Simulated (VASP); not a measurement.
VASP runs on Al₂CaGe₂ (space group P-3m1) share one base input (PBEsol GGA, plane waves, VASP's PBE PAW potentials (set 64)) and change the settings named in each case.

File KPOINTS:
```
Automatic mesh
0
Gamma
9 9 5
0 0 0
```

**POSCAR**
```
Ca(AlGe)2
1
    4.1696700000     0.0000000000     0.0000000000
   -2.0848350000     3.6110400000     0.0000000000
    0.0000000000     0.0000000000     7.1537100000
Ca Al Ge
1 2 2
Direct
  0.0000000000   0.0000000000   0.0000000000
  0.6666670000   0.3333330000   0.3722100000
  0.3333330000   0.6666670000   0.6277900000
  0.3333330000   0.6666670000   0.2620400000
  0.6666670000   0.3333330000   0.7379600000
```

INCAR:
```
! general
SYSTEM   =  Ca(AlGe)2
PREC     =  Accurate
ENCUT    =  300
LREAL    =  .FALSE.
LASPH    =  .TRUE.   ! aspherical one-centre terms

! electronic loop
EDIFF    =  1E-6
NELM     =  100
ALGO     =  Normal
LMAXMIX  =  4

! smearing
ISMEAR   =  0
SIGMA    =  0.1

! functional
GGA      =  PS

! ions
ISIF     =  2   ! forces and stress, cell fixed

! output
LWAVE    =  .FALSE.
LCHARG   =  .FALSE.
```

POTCAR, in this order: Ca_sv Al Ge_d (PBE.64 set). Program: vasp_std.

| change | E(σ→0) (eV/atom) | pressure (GPa) | largest force (eV/Å) | −TS (eV) |
|---|---|---|---|---|
| base run | -4.4448 | -1.36 | 0.164 | -0.0047 |
| GGA removed, POTCAR Ca_sv Al Ge_d (LDA.64 set) | ? | ? | ? | ? |
| GGA_COMPAT = .FALSE., LNONCOLLINEAR = .TRUE., LSORBIT = .TRUE., MAGMOM = 0.0 0.0 0.0 0.0 0.0 0.0 0.0 0.0 0.0 0.0 0.0 0.0 0.0 0.0 0.0, program vasp_ncl | ? | ? | ? | ? |
| KPOINTS 1×1×1 Γ-centred mesh | -0.8152 | 20.20 | 2.578 | -0.1246 |

Question: Some entries are withheld; supply them.

Answer: 
- GGA removed, POTCAR Ca_sv Al Ge_d (LDA.64 set), E(σ→0) (eV/atom): -4.6372
- GGA removed, POTCAR Ca_sv Al Ge_d (LDA.64 set), pressure (GPa): -3.41
- GGA removed, POTCAR Ca_sv Al Ge_d (LDA.64 set), largest force (eV/Å): 0.112
- GGA removed, POTCAR Ca_sv Al Ge_d (LDA.64 set), −TS (eV): -0.0047
- GGA_COMPAT = .FALSE., LNONCOLLINEAR = .TRUE., LSORBIT = .TRUE., MAGMOM = 0.0 0.0 0.0 0.0 0.0 0.0 0.0 0.0 0.0 0.0 0.0 0.0 0.0 0.0 0.0, program vasp_ncl, E(σ→0) (eV/atom): -4.4493
- GGA_COMPAT = .FALSE., LNONCOLLINEAR = .TRUE., LSORBIT = .TRUE., MAGMOM = 0.0 0.0 0.0 0.0 0.0 0.0 0.0 0.0 0.0 0.0 0.0 0.0 0.0 0.0 0.0, program vasp_ncl, pressure (GPa): -1.41
- GGA_COMPAT = .FALSE., LNONCOLLINEAR = .TRUE., LSORBIT = .TRUE., MAGMOM = 0.0 0.0 0.0 0.0 0.0 0.0 0.0 0.0 0.0 0.0 0.0 0.0 0.0 0.0 0.0, program vasp_ncl, largest force (eV/Å): 0.165
- GGA_COMPAT = .FALSE., LNONCOLLINEAR = .TRUE., LSORBIT = .TRUE., MAGMOM = 0.0 0.0 0.0 0.0 0.0 0.0 0.0 0.0 0.0 0.0 0.0 0.0 0.0 0.0 0.0, program vasp_ncl, −TS (eV): -0.0041

Energies of different potentials or functionals have different zeros.

The structure comes from a computed database's Al2CaGe2 entry (P-3m1); how it stands against other phases isn't given here. The cell was not relaxed at this level, forces remain on its atoms.
